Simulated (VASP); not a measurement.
Given:

```xyz
2
Lattice="0.0000 2.9797 2.9797 2.9797 0.0000 2.9797 2.9797 2.9797 0.0000" Properties=species:S:1:pos:R:3 pbc="T T T"
Cs     0.0000     0.0000     0.0000
F      2.9797     2.9797     2.9797
```

Level of theory: PBEsol GGA, VASP's PBE PAW potentials (set 64) (plane waves; VASP). Run with 520 eV cut-off, 10×10×10 Γ-centred mesh, Gaussian smearing of 0.010 eV, potentials Cs_sv F.

### Question
Give the direction-averaged independent-particle dielectric function (no local fields, no excitons; a broadening of 0.1 eV leaves a tail below the gap, and fine structure carries the noise of the k-mesh).

### Answer

| ħω (eV) | ε₁ | ε₂ |
|---|---|---|
| 0.00 | 2.61 | 0.00 |
| 0.40 | 2.61 | 0.00 |
| 0.90 | 2.62 | 0.00 |
| 1.30 | 2.63 | 0.00 |
| 1.80 | 2.65 | 0.01 |
| 2.20 | 2.67 | 0.01 |
| 2.70 | 2.71 | 0.01 |
| 3.10 | 2.74 | 0.01 |
| 3.60 | 2.80 | 0.01 |
| 4.00 | 2.86 | 0.02 |
| 4.50 | 2.95 | 0.02 |
| 4.90 | 3.04 | 0.03 |
| 5.40 | 3.22 | 0.05 |
| 5.80 | 3.42 | 0.12 |
| 6.30 | 3.54 | 0.31 |
| 6.70 | 3.73 | 0.80 |
| 7.20 | 3.84 | 1.01 |
| 7.60 | 3.65 | 1.33 |
| 8.10 | 3.51 | 2.06 |
| 8.50 | 3.24 | 1.85 |
| 9.00 | 3.38 | 1.89 |
| 9.40 | 3.51 | 2.05 |
| 9.90 | 2.71 | 1.55 |
| 10.30 | 3.13 | 1.03 |
| 10.80 | 4.00 | 1.48 |
| 11.20 | 4.47 | 2.83 |
| 11.70 | 3.50 | 5.00 |
| 12.10 | 1.77 | 4.71 |
| 12.60 | 1.44 | 3.28 |
| 13.00 | 1.08 | 2.77 |
| 13.50 | 1.48 | 3.27 |
| 13.90 | 0.83 | 3.30 |
| 14.40 | 0.73 | 3.24 |
| 14.80 | -0.08 | 3.21 |
| 15.30 | -0.71 | 2.20 |
| 15.70 | 0.12 | 2.13 |
| 16.20 | -0.23 | 2.47 |
| 16.60 | -0.35 | 1.93 |
| 17.10 | -0.41 | 1.90 |
| 17.60 | -0.48 | 1.54 |
ε₂ peaks at 9.5 eV (height 2.5), 11.7 eV (height 5.0), 14.6 eV (height 3.8), 16.1 eV (height 2.5); ε₁(0) averages 2.61, so the electronic refractive index below the gap tends to √2.61 = 1.61.

The compound is CsF in the rock salt structure. It was relaxed first.
